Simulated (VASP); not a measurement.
Cr (relaxed from the bcc structure, space group Im-3m): computed properties

All values below come from r2SCAN meta-GGA, VASP's PBE PAW potentials (set 64) (plane waves; VASP).

space group: Im-3m (229)
cell: a = 2.827 Å, b = 2.827 Å, c = 2.827 Å, α = 90.00°, β = 90.00°, γ = 90.00°
volume per atom: 11.30 Å^3/atom
band gap (over mesh and band path): none (metal, semimetal or under 0.01 eV)
band gap with spin-orbit coupling: none (metallic)
density: 7.64 g/cm³

```cif
data_Cr2
_chemical_formula_sum 'Cr2'
_space_group_name_H-M_alt 'Im-3m'
_space_group_IT_number 229
_space_group_name_Hall '-I 4 2 3'
_cell_length_a 2.82689
_cell_length_b 2.82689
_cell_length_c 2.82689
_cell_angle_alpha 90.000
_cell_angle_beta 90.000
_cell_angle_gamma 90.000
loop_
_atom_site_label
_atom_site_type_symbol
_atom_site_symmetry_multiplicity
_atom_site_Wyckoff_symbol
_atom_site_fract_x
_atom_site_fract_y
_atom_site_fract_z
_atom_site_occupancy
Cr1 Cr 2 a 0.00000 0.00000 0.00000 1
```
(The calculation used a cell of 1 atom; values per cell refer to that cell. It describes non-magnetic Cr: a cell of 1 atom can't hold the antiferromagnetic order that chromium has in its ground state, so the lattice constant and density are those of the non-magnetic state.)

The structure was generated: Cr was put into the bcc type (Im-3m), its usual structure. It was relaxed first, which changed the volume by -5 %. Symmetry was kept, so distortions that lower it aren't found.
